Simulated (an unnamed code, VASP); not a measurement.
# Cross-check of GaAs (GaAs(110)) between VASP and the unnamed code, part 3 of 3

Wanted: the spread between two codes on one cell, functional and k mesh.  The structure shown is the end of the VASP relaxation below.

VASP 6.6.1 and the unnamed code.

So far: The structure; VASP: relaxation, PBE; the unnamed code: single point, PBE; Comparison; What moves the difference; the unnamed code: band structure, PBE.

**7. VASP: band structure, PBE**

Level of this step: PBE; plane waves and PAW (Ga, As) (VASP).

The same cell, functional, mesh and smearing now go to VASP, with its own data sets and cutoff.

Contents of INCAR:

```
SYSTEM = GaAs
PREC = Normal
ENCUT = 320
EDIFF = 1E-06
NELM = 120
ISMEAR = 0
SIGMA = 0.03
LREAL = Auto
ALGO = Fast
GGA = PE
NBANDS = 54
LORBIT = 11
LWAVE = .FALSE.
LCHARG = .TRUE.
KPAR = 2
IDIPOL = 3
LDIPOL = .TRUE.
DIPOL = 0.5 0.5 0.5
LVHAR = .TRUE.
LVACPOTAV = .TRUE.
NEDOS = 1500
```

Contents of POSCAR:

```
GaAs
1.0
    4.1549222447      0.0000000000      0.0000000000
    0.0000000000      5.8759473891      0.0000000000
    0.0000000000      0.0000000000     32.1518438136
Ga As
9 9
Direct
    0.0000000000      0.0577497807      0.2632204430
    0.5000000000      0.4843683325      0.3082859639
    0.0000000000      0.9930770182      0.3744059091
    0.5000000000      0.4947087697      0.4364033764
    0.0000000000      0.9973500076      0.5000000000
    0.5000000000      0.4947087697      0.5635966236
    0.0000000000      0.9930770182      0.6255940909
    0.5000000000      0.4843683325      0.6917140361
    0.0000000000      0.0577497807      0.7367795570
    0.0000000000      0.7313785412      0.3115008013
    0.5000000000      0.2598483475      0.2416183464
    0.0000000000      0.7417905528      0.4372233353
    0.5000000000      0.2411667067      0.3732724529
    0.0000000000      0.7417905528      0.5627766647
    0.5000000000      0.2444738938      0.5000000000
    0.0000000000      0.7313785412      0.6884991987
    0.5000000000      0.2411667067      0.6267275471
    0.5000000000      0.2598483475      0.7583816536
```

Contents of KPOINTS:

```
Automatic mesh
0
Gamma
6 4 1
0 0 0
```

Contents of KPOINTS_OPT:

```
Line mode
14
Line-mode
Reciprocal
  0.00000000   0.00000000   0.00000000 GAMMA
  0.50000000   0.00000000   0.00000000 X

  0.50000000   0.00000000   0.00000000 X
  0.50000000   0.50000000   0.00000000 S

  0.50000000   0.50000000   0.00000000 S
  0.00000000   0.50000000   0.00000000 Y

  0.00000000   0.50000000   0.00000000 Y
  0.00000000   0.00000000   0.00000000 GAMMA

  0.00000000   0.00000000   0.00000000 GAMMA
  0.50000000   0.50000000   0.00000000 S
```

The projector-augmented-wave data sets are Ga and As (PBE family, release 64).

Run with:

```
$ mpirun -np 4 vasp_std
```

Numbers of over 12 decimals in the logs are rounded to 6 here.

The program printed:

```text
[banner, memory and clock lines left out]
running    4 mpi-ranks, on    1 nodes
[...]
LDA part: xc-table for (Slater+PW92), standard interpolation
 POSCAR, INCAR and KPOINTS ok, starting setup
[...]
entering main loop
       N       E                     dE             d eps       ncg     rms          rms(c)
DAV:   1     0.304766691641E+03    0.30477E+03   -0.18338E+04  1296   0.684E+02
DAV:   2    -0.370301108547E+02   -0.34180E+03   -0.33018E+03  1722   0.148E+02
DAV:   3    -0.729923430413E+02   -0.35962E+02   -0.35488E+02  1592   0.502E+01
DAV:   4    -0.743620206346E+02   -0.13697E+01   -0.13653E+01  1704   0.110E+01
[...]
RMM:  21    -0.726870752955E+02   -0.84842E-05   -0.53310E-07  1077   0.143E-03    0.522E-04
RMM:  22    -0.726870763976E+02   -0.11021E-05   -0.57046E-08   549   0.651E-04    0.259E-04
RMM:  23    -0.726870768602E+02   -0.46257E-06   -0.29989E-08   496   0.675E-04
|                                                                             |
[...]
|     workfunction values.                                                    |
|                                                                             |

   1 F= -.72687077E+02 E0= -.72687077E+02  d E =-.469950E-11
 Start KPOINTS_OPT (optional k-point list driver)
k-point batch [1-12\70]
       N       E                     dE             ncg
DAV:   1    -0.672687632519E+03   -0.72815E+04     1296
DAV:   2    -0.461562617672E+04   -0.39429E+04     1736
DAV:   3    -0.504080549145E+04   -0.42518E+03     1568
DAV:   4    -0.505633634939E+04   -0.15531E+02     1712
[...]
DAV:   8    -0.505682399388E+04   -0.37184E-04     1608
DAV:   9    -0.505682399583E+04   -0.19499E-05     1322
DAV:  10    -0.505682399599E+04   -0.16211E-06     1024
[...]
k-point batch [61-70\70]
       N       E                     dE             ncg
DAV:   1    -0.501720070118E+03   -0.12328E+05     1080
DAV:   2    -0.369098640941E+04   -0.31893E+04     1466
DAV:   3    -0.401566637486E+04   -0.32468E+03     1312
DAV:   4    -0.402683660273E+04   -0.11170E+02     1424
[...]
DAV:   8    -0.402718979347E+04   -0.42055E-04     1448
DAV:   9    -0.402718979546E+04   -0.19900E-05     1192
DAV:  10    -0.402718979564E+04   -0.18548E-06      952
```

OUTCAR, selected parts (step 7):

```text
  Total       -9.4397807     -6.0027979     -0.9844261      0.0000000      0.0000000      0.0000000
  in kB      -19.2675194    -12.2523000     -2.0093103      0.0000000      0.0000000      0.0000000
  external PRESSURE =     -11.1763766 kB  Pullay stress =       0.0000000 kB

 POSITION                                       TOTAL-FORCE (eV/Angst)
 -----------------------------------------------------------------------------------
      0.00000      0.33933      8.46302         0.000000      0.007874      0.004736
      2.07746      2.84612      9.91196        -0.000000      0.010637      0.010292
      0.00000      5.83527     12.03784        -0.000000     -0.006456     -0.000801
      2.07746      2.90688     14.03117        -0.000000     -0.014446      0.017708
      0.00000      5.86038     16.07592        -0.000000     -0.014416     -0.000000
      2.07746      2.90688     18.12067        -0.000000     -0.014446     -0.017708
      0.00000      5.83527     20.11400        -0.000000     -0.006456      0.000801
      2.07746      2.84612     22.23988        -0.000000      0.010637     -0.010292
      0.00000      0.33933     23.68882        -0.000000      0.007874     -0.004736
      0.00000      4.29754     10.01533        -0.000000     -0.002891      0.013367
      2.07746      1.52686      7.76848        -0.000000      0.014534      0.015558
      0.00000      4.35872     14.05754        -0.000000     -0.011102      0.010504
      2.07746      1.41708     12.00140         0.000000      0.021577      0.011059
      0.00000      4.35872     18.09431        -0.000000     -0.011102     -0.010504
[...]
-----------------------------------------------------------------------------------
    total drift:                                0.000000      0.050701      0.000008

  FREE ENERGIE OF THE ION-ELECTRON SYSTEM (eV)
  ---------------------------------------------------
  free  energy   TOTEN  =       -72.6870768602 eV

  energy  without entropy=      -72.6870768602  energy(sigma->0) =      -72.68707686

[... 2 parts as in an earlier step ...]

[... 1 further part left out ...]
[key lines of the parts left out:]
E-fermi :  -0.9341
```

**8. Side by side**

Compared:

```csv
quantity,unnamed code,VASP,difference
gap over the path points (eV),0.522,0.552,-0.029
```

Levels at points of the path, from each program's valence-band top (eV; 4 filled, then empty):

| k (reciprocal lattice) | unnamed code | VASP |
| --- | --- | --- |
| 0.000 0.000 0.000 | -0.17 -0.15 -0.09 0.00 0.52 1.31 1.52 | -0.17 -0.15 -0.09 0.00 0.55 1.33 1.53 |
| 0.077 0.000 0.000 | -0.49 -0.41 -0.19 -0.14 1.06 1.66 1.87 | -0.48 -0.40 -0.19 -0.13 1.08 1.68 1.88 |
| 0.154 0.000 0.000 | -0.77 -0.70 -0.45 -0.19 1.62 2.06 2.17 | -0.76 -0.70 -0.45 -0.19 1.65 2.08 2.19 |
| 0.269 0.000 0.000 | -1.28 -1.02 -0.75 -0.35 1.67 1.86 2.13 | -1.27 -1.01 -0.73 -0.34 1.69 1.87 2.14 |
| 0.346 0.000 0.000 | -1.44 -1.13 -0.84 -0.49 1.39 1.52 1.86 | -1.43 -1.11 -0.82 -0.48 1.40 1.53 1.87 |
| 0.423 0.000 0.000 | -1.49 -1.13 -0.89 -0.63 1.19 1.21 1.82 | -1.48 -1.12 -0.87 -0.62 1.20 1.22 1.84 |
| 0.500 0.000 0.000 | -1.47 -1.11 -0.90 -0.70 1.08 1.12 1.75 | -1.45 -1.10 -0.88 -0.68 1.09 1.13 1.76 |
| 0.500 0.077 0.000 | -1.43 -1.11 -0.89 -0.70 1.14 1.14 1.84 | -1.41 -1.10 -0.87 -0.68 1.14 1.15 1.85 |
| 0.500 0.192 0.000 | -1.29 -1.12 -0.84 -0.67 1.25 1.35 2.05 | -1.28 -1.11 -0.82 -0.65 1.26 1.36 2.06 |
| 0.500 0.269 0.000 | -1.18 -1.14 -0.80 -0.64 1.36 1.48 2.13 | -1.17 -1.14 -0.78 -0.62 1.37 1.50 2.15 |

At this near-relaxed geometry the largest component of a force difference is 66 meV/Å. Among the levels compared (up to four filled and three empty ones at each point), filled levels agree within 25 meV and empty ones within 31 meV.

**9. Outcome**

| Property | Result |
| --- | --- |
| r.m.s. force difference (single point, PBE) | 14 meV/Å |
| r.m.s. force difference (band structure, PBE) | 14 meV/Å |

In words: The r.m.s. force difference is 14 meV/Å (band structure, PBE), beyond the 12 meV/Å picked in this series as the mark of a large difference. For single point, PBE: no further run halves the r.m.s. force difference; only the unnamed code's side was varied. No further run finished for the band structure, PBE pair; the unlike valence counts (252 against 72 electrons) are a candidate cause, untested here. 3 further runs on this material are not shown. How closely two codes agree says nothing of how well the functional describes the real material.

[Lines on the potential files, build, host, timing and source positions are cut from VASP's logs without a mark.]

[Logs are printed without paths, hosts, clocks, repeated set-up lines and the standing remarks that a program may print on its own settings, such as how far it seeks lower states.]

[Hosts, paths, dates, database ids (printed as entryN), source tags and the programs' standing remarks are cut or masked in the printed files.]
